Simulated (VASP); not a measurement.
# Ga2SbP (R3m) in VASP: notebook

Aim: see how the results for Ga2SbP move with the level of theory and the settings. Levels: r2SCAN, PBE. Tasks: single point.

Everything below comes from runs of VASP 6.6.1. Logs are shortened: lines on timing, memory, paths and dates and some standing lists are left out, and cuts for length are marked.

## (1) The cell of the first run

Symmetry: R3m, No. 160, trigonal system. Conventional cell: a = 4.100 Å, b = 4.100 Å, c = 19.993 Å, α = 90.00°, β = 90.00°, γ = 120.00°. Around P (site symmetry 3m) lie 4 Ga at 2.35 to 2.47 Å. Sb (site symmetry 3m) is surrounded by 4 Ga at 2.57 to 2.64 Å. Ga (site symmetry 3m) has 3 P at 2.47 Å and 1 Sb at 2.64 Å as nearest neighbours. Around Ga (site symmetry 3m) lie 1 P at 2.35 Å and 3 Sb at 2.57 Å.

The cell was built by a generator and needn't be a form met in nature.

## (2) Single point, r2SCAN (uniaxial_z strain -0.7%)

Input file POSCAR:

```
Ga2SbP
1.0
    2.0502117293      1.1836902938      6.6642305113
   -2.0502117293      1.1836902938      6.6642305113
    0.0000000000     -2.3673805876      6.6642305113
P Sb Ga
1 1 2
Direct
    0.0000986830      0.0000986830      0.0000986830
    0.5002963673      0.5002963673      0.5002963673
    0.6321420717      0.6321420717      0.6321420717
    0.1174628781      0.1174628781      0.1174628781
```

Input file INCAR.step1:

```
  ALGO = Normal
  EDIFF = 1E-4
  ENCUT = 520
  GGA = PE
  ISMEAR = -1
  LASPH = True
  LCHARG = False
  LREAL = False
  LWAVE = True
  NBANDS = 26
  NELM = 100
  PREC = Accurate
  SIGMA = 0.02
```

Input file INCAR.step2:

```
  ALGO = Normal
  EDIFF = 1E-7
  ENCUT = 520
  ISIF = 2
  ISMEAR = -1
  ISTART = 1
  LASPH = True
  LCHARG = True
  LELF = True
  LMIXTAU = True
  LREAL = False
  LVHAR = True
  LWAVE = False
  METAGGA = R2SCAN
  NBANDS = 26
  NELM = 100
  PREC = Accurate
  SIGMA = 0.02
```

Input file KPOINTS:

```
k-points
0
Gamma
  8 8 8
```

Potentials or basis: VASP PAW PBE potentials, release 64 (P, Sb, Ga_d).

Run with:

```bash
cat potpaw_PBE.64/P/POTCAR potpaw_PBE.64/Sb/POTCAR potpaw_PBE.64/Ga_d/POTCAR > POTCAR
cp INCAR.step1 INCAR
mpirun -np 1 vasp_std > vasp.out
cp INCAR.step2 INCAR
mpirun -np 1 vasp_std > vasp.out
```

OUTCAR:

```text
EDIFF = 1E-7
   ENCUT = 520
   ISIF = 2
   ISMEAR = -1
   ISTART = 1
   LASPH = True
   LREAL = False
   METAGGA = R2SCAN
   NELM = 100
   PREC = Accurate

 ion  position               nearest neighbor table
   1  0.000  0.000  0.000-   4 2.35   3 2.47   3 2.47   3 2.47
   2  0.500  0.500  0.500-   4 2.57   4 2.57   4 2.57   3 2.64
   3  0.632  0.632  0.632-   1 2.47   1 2.47   1 2.47   2 2.64
   4  0.117  0.117  0.117-   1 2.35   2 2.57   2 2.57   2 2.57

  LATTYP: Found a trigonal (rhomboedric) cell.
 ALAT       =     7.0722315541
 COS(alpha) =     0.8319206035

  Lattice vectors:

 A1 = (   2.0502117293,   1.1836902938,   6.6642305113)
 A2 = (  -2.0502117293,   1.1836902938,   6.6642305113)
 A3 = (   0.0000000000,  -2.3673805876,   6.6642305113)

Analysis of symmetry for initial positions (statically):
=====================================================================
 Subroutine PRICEL returns:
 Original cell was already a primitive cell.

 Routine SETGRP: Setting up the symmetry group for a
 trigonal (rhombohedral) supercell.

 Subroutine GETGRP returns: Found  6 space group operations
 (whereof  6 operations were pure point group operations)
 out of a pool of 12 trial point group operations.

The static configuration has the point symmetry C_3v.

Analysis of symmetry for dynamics (positions and initial velocities):
=====================================================================
 Subroutine PRICEL returns:
 Original cell was already a primitive cell.

 Routine SETGRP: Setting up the symmetry group for a
 trigonal (rhombohedral) supercell.

 Subroutine GETGRP returns: Found  6 space group operations
 (whereof  6 operations were pure point group operations)
 out of a pool of 12 trial point group operations.

The dynamic configuration has the point symmetry C_3v.

 Subroutine INISYM returns: Found  6 space group operations
 (whereof  6 operations are pure point group operations),
 and found     1 'primitive' translations

----------------------------------------------------------------------------------------

                                     Primitive cell

  volume of cell :      97.0372

  direct lattice vectors                    reciprocal lattice vectors
     2.050211729  1.183690294  6.664230511     0.243877251  0.140802596  0.050018278
    -2.050211729  1.183690294  6.664230511    -0.243877251  0.140802596  0.050018278
     0.000000000 -2.367380588  6.664230511     0.000000000 -0.281605193  0.050018278

  length of vectors
     7.072231554  7.072231554  7.072231554     0.286012784  0.286012784  0.286012784

  position of ions in fractional coordinates (direct lattice)
     0.000098683  0.000098683  0.000098683
     0.500296367  0.500296367  0.500296367
     0.632142072  0.632142072  0.632142072
     0.117462878  0.117462878  0.117462878

  ion indices of the primitive-cell ions
   primitive index   ion index
                 1           1
                 2           2
                 3           3
                 4           4

----------------------------------------------------------------------------------------

 KPOINTS: k-points

Automatic generation of k-mesh.
 Grid dimensions read from file:
 generate k-points for:    8    8    8

 Generating k-lattice:

  Cartesian coordinates                     Fractional coordinates (reciprocal lattice)
     0.030484656  0.017600325  0.006252285     0.125000000  0.000000000  0.000000000
    -0.030484656  0.017600325  0.006252285     0.000000000  0.125000000  0.000000000
     0.000000000 -0.035200649  0.006252285     0.000000000  0.000000000  0.125000000

  Length of vectors
     0.035751598  0.035751598  0.035751598

  Shift w.r.t. Gamma in fractional coordinates (k-lattice)
     0.000000000  0.000000000  0.000000000

 Subroutine IBZKPT returns following result:
 ===========================================

 Found     65 irreducible k-points:

 Following reciprocal coordinates:
            Coordinates               Weight
  0.000000  0.000000  0.000000      1.000000
  0.125000 -0.000000  0.000000      6.000000
  0.250000 -0.000000  0.000000      6.000000
  0.375000  0.000000  0.000000      6.000000
  0.500000 -0.000000  0.000000      3.000000
  0.125000  0.125000  0.000000      6.000000
[... 16 lines left out ...]
  0.250000  0.125000  0.125000      6.000000
  0.375000  0.125000  0.125000      6.000000
 [... further k-points ...]
   k-points           NKPTS =     65   k-points in BZ     NKDIM =     65   number of bands    NBANDS=     26
   number of dos      NEDOS =    301   number of ions     NIONS =      4
   total plane-waves  NPLWV = 157464
   dimension x,y,z NGX =    54 NGY =   54 NGZ =   54
   dimension x,y,z NGXF=   108 NGYF=  108 NGZF=  108
   ions per type =               1   1   2
   NGX,Y,Z   is equivalent  to a cutoff of  12.69, 12.69, 12.69 a.u.
   NGXF,Y,Z  is equivalent  to a cutoff of  25.39, 25.39, 25.39 a.u.
 SYSTEM =  unknown system
   PREC   = accura    normal or accurate (medium, high low for compatibility)
   ISTART =      1    job   : 0-new  1-cont  2-samecut
   ICHARG =      0    charge: 1-file 2-atom 10-const
   ISPIN  =      1    spin polarized calculation?
   LNONCOLLINEAR =      F non collinear calculations
   LSORBIT =      F    spin-orbit coupling
   LASPH  =      T    aspherical Exc in radial PAW
   ENCUT  =  520.0 eV  38.22 Ry    6.18 a.u.  13.15 13.15 13.15*2*pi/ulx,y,z
   NELM   =    100;   NELMIN=  2; NELMDL=  0     # of ELM steps
   EDIFF  = 0.1E-06   stopping-criterion for ELM
   LREAL  =      F    real-space projection
   EDIFFG = 0.1E-05   stopping-criterion for IOM
   NSW    =      0    number of steps for IOM
   IBRION =     -1    ionic relax: 0-MD 1-quasi-New 2-CG
   NFREE  =      0    steps in history (QN), initial steepest desc. (CG)
   ISIF   =      2    stress and relaxation
   ISYM   =      2    0-nonsym 1-usesym 2-fastsym
   POTIM  = 0.5000    time-step for ionic-motion
   TEBEG  =    0.0;   TEEND  =   0.0 temperature during run
   PSTRESS=    0.0 pullay stress
   NELECT =      36.0000    total number of electrons
   NUPDOWN=      -1.0000    fix difference up-down
   EMIN   =  10.00;   EMAX   =-10.00  energy-range for DOS
   EFERMI =   0.00;   METHOD = LEGACY
   ISMEAR =    -1;   SIGMA  =   0.02  broadening in eV -4-tet -1-fermi 0-gaus
   EFERMI_NEDOS =   21; number of points for ismear=-14 and -15
   IALGO  =     38    algorithm
   IMIX   =      4    mixing-type and parameters
     AMIX     =   0.40;   BMIX     =  1.00
     AMIX_MAG =   1.60;   BMIX_MAG =  1.00
  volume/ion in A,a.u.               =      24.26       163.71
  Fermi-wavevector in a.u.,A,eV,Ry     =   1.176331  2.222944 18.827133  1.383755
  Thomas-Fermi vector in A             =   2.312697
   LORBIT       =      0    0 simple, 1 ext, 2 COOP (PROOUT), +10 PAW based schemes
   METAGGA = R2SCAN    functional components
   LHFCALC =     F    Hartree Fock is set to
   AEXX    =    0.0000 exact exchange contribution
   IVDW    =     0    specifies the selected vdW correction
   LEPSILON=     F    determine dielectric tensor
   LRPA    =     F    only Hartree local field effects (RPA)
 non-spin polarized calculation
  energy-cutoff  :      520.00
  volume of cell :       97.04
 maximum number of plane-waves:      2641
 NGX is ok and might be reduce to    54
   NGX = 27   NGY = 27   NGZ = 27

 number of electron      35.9999994 magnetization

 Free energy of the ion-electron system (eV)
  ---------------------------------------------------
  ext. energy  EPLUGINS =         0.00000000
  ---------------------------------------------------
  free energy    TOTEN  =       -58.69331130 eV

  energy without entropy =      -58.69307346  energy(sigma->0) =      -58.69319238

 E-fermi :   5.1388     XC(G=0): -10.1150

 val. band max:        5.0816756376   @ k =   0.1250   0.1250   0.1250
 cond. band min:       5.1413854930   @ k =   0.0000   0.0000   0.0000
 fundamental gap:      0.0597098555
 Fermi energy:         5.1388319199

 k-point     1 :       0.0000    0.0000    0.0000
  band No.  band energies     occupation
      1     -10.9157      2.00000
      2     -10.8670      2.00000
      3     -10.8670      2.00000
      4     -10.8100      2.00000
      5     -10.8100      2.00000
      6     -10.4911      2.00000
[... 18 lines left out ...]
     25       9.1818      0.00000
     26      11.9696      0.00000

 k-point     2 :       0.1250   -0.0000    0.0000
  band No.  band energies     occupation
      1     -10.9153      2.00000
      2     -10.8704      2.00000
      3     -10.8637      2.00000
      4     -10.8114      2.00000
      5     -10.8092      2.00000
      6     -10.4884      2.00000
[... 18 lines left out ...]
     25       9.7506      0.00000
     26      12.6500      0.00000

 k-point     3 :       0.2500   -0.0000    0.0000
  band No.  band energies     occupation
      1     -10.9182      2.00000
      2     -10.8746      2.00000
      3     -10.8565      2.00000
      4     -10.8146      2.00000
      5     -10.8064      2.00000
      6     -10.4854      2.00000
[... 18 lines left out ...]
     25      10.9949      0.00000
     26      12.0707      0.00000

 k-point     4 :       0.3750    0.0000    0.0000
  band No.  band energies     occupation
      1     -10.9260      2.00000
      2     -10.8737      2.00000
      3     -10.8505      2.00000
      4     -10.8175      2.00000
      5     -10.8024      2.00000
      6     -10.4897      2.00000
[... 18 lines left out ...]
     25      11.8050      0.00000
     26      11.9303      0.00000
[... 496 lines left out ...]
      1     -10.9157      2.00000
      2     -10.8670      2.00000
      3     -10.8670      2.00000
      4     -10.8100      2.00000
      5     -10.8100      2.00000
      6     -10.4913      2.00000
[... 18 lines left out ...]
     25       9.2068      0.00000
     26      12.1744      0.00000

 k-point    23 :       0.2500    0.1250    0.1250
  band No.  band energies     occupation
      1     -10.9154      2.00000
      2     -10.8703      2.00000
      3     -10.8636      2.00000
      4     -10.8114      2.00000
      5     -10.8091      2.00000
      6     -10.4889      2.00000
[... 18 lines left out ...]
     25       9.7407      0.00000
     26      12.4749      0.00000

 k-point    24 :       0.3750    0.1250    0.1250
  band No.  band energies     occupation
      1     -10.9186      2.00000
      2     -10.8742      2.00000
      3     -10.8563      2.00000
      4     -10.8146      2.00000
      5     -10.8064      2.00000
      6     -10.4864      2.00000
[... 18 lines left out ...]
     25      10.8972      0.00000
     26      11.6165      0.00000

 [... further k-points ...]

------------------------ aborting loop because EDIFF is reached ----------------------------------------

  FORCE on cell =-STRESS in cart. coord.  units (eV):
  Direction    XX          YY          ZZ          XY          YZ          ZX
  --------------------------------------------------------------------------------------
  -------------------------------------------------------------------------------------
  Total        0.1209296      0.1209296      0.6986689      0.0000000     -0.0000000      0.0000000
  in kB        1.9966645      1.9966645     11.5356987      0.0000000     -0.0000000      0.0000000
  external PRESSURE =       5.1763426 kB  Pullay stress =       0.0000000 kB

 VOLUME and BASIS-vectors are now :
 -----------------------------------------------------------------------------
  energy-cutoff  :      520.00
  volume of cell :       97.04
      direct lattice vectors                 reciprocal lattice vectors
     2.050211729  1.183690294  6.664230511     0.243877251  0.140802596  0.050018278
    -2.050211729  1.183690294  6.664230511    -0.243877251  0.140802596  0.050018278
     0.000000000 -2.367380588  6.664230511     0.000000000 -0.281605193  0.050018278

 POSITION                                       TOTAL-FORCE (eV/Angst)
 -----------------------------------------------------------------------------------
      0.00000      0.00000      0.00197         0.000000     -0.000000      0.009105
      0.00000      0.00000     10.00227         0.000000      0.000000     -0.000581
      0.00000      0.00000     12.63822         0.000000     -0.000000     -0.001515
      0.00000      0.00000      2.34840         0.000000      0.000000     -0.007009
 -----------------------------------------------------------------------------------
    total drift:                               -0.000000      0.000000     -0.004670

  FREE ENERGIE OF THE ION-ELECTRON SYSTEM (eV)
  ---------------------------------------------------
  free  energy   TOTEN  =       -58.6933112991 eV

  energy  without entropy=      -58.6930734550  energy(sigma->0) =      -58.69319238
```

It took 33 min on 1 thread of Intel Xeon Platinum 8259CL at 2.50GHz (Skylake/Cascade Lake), shared host; peak memory 0.53 GiB.

Results:

```
Free energy            : -58.6933 eV
Pressure               : 0.5 GPa
Largest force          : 0.009 eV/Å
Band gap on the k mesh : none (metal or under the smearing width)
```

Forces in eV/Å, atoms in the order of the input:
```
P    0.000  0.000  0.009
Sb   0.000  0.000 -0.001
Ga   0.000  0.000 -0.002
Ga   0.000  0.000 -0.007
```

Stress tensor (GPa, compression positive):
```
0.20 0.00 0.00
0.00 0.20 0.00
0.00 0.00 1.15
```

Caveat: the PAW data sets were made with another functional, which shifts forces and pressure a little.

## (3) Single point, PBE (uniaxial_z strain -0.7%)

Input file INCAR:

```
SYSTEM = Ga2SbP
  ALGO = Fast
  EDIFF = 1E-6
  ENCUT = 520
  GGA = PE
  ISIF = 2
  ISMEAR = -1
  LASPH = .True.
  LCHARG = .False.
  LREAL = .False.
  LWAVE = .False.
  NBANDS = 26
  NELM = 100
  PREC = Accurate
  SIGMA = 0.02
```

Input file KPOINTS:

```
k-points
0
Gamma
  8 8 8
  0 0 0
```

POSCAR is that of step 2.

Potentials or basis: VASP PAW PBE potentials, release 64 (P, Sb, Ga_d).

Run with:

```bash
cat potpaw_PBE.64/P/POTCAR potpaw_PBE.64/Sb/POTCAR potpaw_PBE.64/Ga_d/POTCAR > POTCAR
mpirun -np 1 vasp_std > vasp.out
```

Run time: 9.1 min. Hardware: 1 thread of Intel Xeon Platinum 8259CL at 2.50GHz (Skylake/Cascade Lake), shared host; peak memory 0.5 GiB.

Results (log left out):

```
Free energy            : -16.1199 eV
Pressure               : 2.7 GPa
Largest force          : 0.081 eV/Å
Band gap on the k mesh : none (metal or under the smearing width)
```

Forces on the atoms (eV/Å):
```
P    0.000  0.000 -0.072
Sb   0.000  0.000  0.076
Ga   0.000  0.000  0.078
Ga   0.000  0.000 -0.081
```

Stress tensor (GPa, compression positive):
```
2.41 0.00 0.00
0.00 2.41 0.00
0.00 0.00 3.33
```

Levels at points of the mesh, in eV from the Fermi level:
| k point | band 15 | band 16 | band 17 | band 18 | band 19 | band 20 | band 21 | band 22 |
| --- | --- | --- | --- | --- | --- | --- | --- | --- |
| (0.00, 0.00, 0.00) | -1.97 | -0.60 | -0.37 | 0.06 | 0.06 | 1.40 | 2.80 | 2.80 |
| (0.50, 0.00, 0.00) | -3.76 | -3.45 | -2.97 | -1.85 | 1.08 | 2.08 | 3.81 | 4.14 |
| (0.50, 0.50, 0.00) | -3.23 | -3.08 | -1.50 | -1.31 | 0.38 | 0.95 | 1.10 | 3.77 |
| (0.50, 0.50, 0.50) | -1.86 | -1.86 | -0.30 | -0.30 | 0.07 | 1.93 | 3.46 | 3.46 |
